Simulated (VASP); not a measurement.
Data:

```xyz
3
Lattice="1.8463 -3.1980 0.0000 1.8463 3.1980 0.0000 0.0000 0.0000 6.3171" Properties=species:S:1:pos:R:3 pbc="T T T"
Hf     1.8463    -3.1980     0.0000
S      1.8463     1.0660     1.4634
S      1.8463    -1.0660     4.8537
```

Calculation: MS2 meta-GGA, VASP's PBE PAW potentials (set 64) (plane waves; VASP). Run with 520 eV cut-off, 7×7×4 Γ-centred mesh, Gaussian smearing of 0.050 eV, potentials Hf_pv S.

Question: The ions and cell shape at fixed volume are relaxed. What does this cell relax into?

Answer: 
```xyz
3
Lattice="1.8130 -3.1402 0.0000 1.8130 3.1402 0.0000 0.0000 0.0000 6.5516" Properties=species:S:1:pos:R:3 pbc="T T T"
Hf     0.0000     0.0000     0.0000
S      1.8130     1.0467     1.4352
S      1.8130    -1.0467     5.1164
```
Space group P-3m1 (164), at a tolerance of 0.03 Å.

Question: How much energy does the relaxation gain?

Answer: The energy (σ→0) changes by -22.6 meV/atom, in 6 ionic steps.

| step | E(σ→0) (eV) | max force (eV/Å) | pressure (GPa) | volume (Å³) |
|---|---|---|---|---|
| 1 | -15.7975 | 0.703 | -5.13 | 74.60 |
| 2 | -15.8365 | 0.348 | -3.36 | 74.60 |
| 3 | -15.8523 | 0.059 | -1.31 | 74.60 |
| 4 | -15.8627 | 0.024 | -0.76 | 74.60 |
| 5 | -15.8652 | 0.010 | -0.32 | 74.60 |
| 6 | -15.8652 | 0.008 | -0.34 | 74.60 |

The compound is HfS2 in the 1T layered structure. This cell is one point of a volume scan, at 1.06 of the reference volume. Symmetry was kept, so distortions that lower it aren't found.
